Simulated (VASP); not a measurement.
Here is the system:

```xyz
3
Lattice="1.8799 -3.2560 0.0000 1.8799 3.2560 0.0000 0.0000 0.0000 6.0609" Properties=species:S:1:pos:R:3 pbc="T T T"
Pt     0.0000     0.0000     0.0000
Se     1.8799     1.0853     1.3022
Se     1.8799    -1.0853     4.7586
```

These are PBE GGA, VASP's PBE PAW potentials (set 64) (plane waves; VASP) values and carry that method's errors. Settings: 500 eV cut-off, 7×7×4 Γ-centred mesh, Gaussian smearing of 0.050 eV, potentials Pt Se.

Without a dispersion term in the relaxation, distances and binding between the weakly bound layers, chains or molecules are unreliable, and so is what depends on them.

Problem. The ions, cell shape and volume are relaxed. Give the cell that the relaxation ends in.

Solution. 
```xyz
3
Lattice="1.8768 -3.2508 0.0000 1.8768 3.2508 0.0000 0.0000 0.0000 6.1942" Properties=species:S:1:pos:R:3 pbc="T T T"
Pt     0.0000     0.0000     0.0000
Se     1.8768     1.0836     1.3055
Se     1.8768    -1.0836     4.8886
```
Space group P-3m1 (164), at a tolerance of 0.03 Å. The length along c isn't tightly converged: the energy is almost flat in the layer spacing and a stress of 0.1 GPa is left along c, so c and the volume depend on where the run stops.

Problem. How do energy and volume change from the first to the last step?

Solution. The energy (σ→0) changes by -0.6 meV/atom and the volume by +1.9 %, in 21 ionic steps.

The compound is PtSe2 in the 1T layered structure. This run relaxes it. Symmetry was kept, so distortions that lower it aren't found.
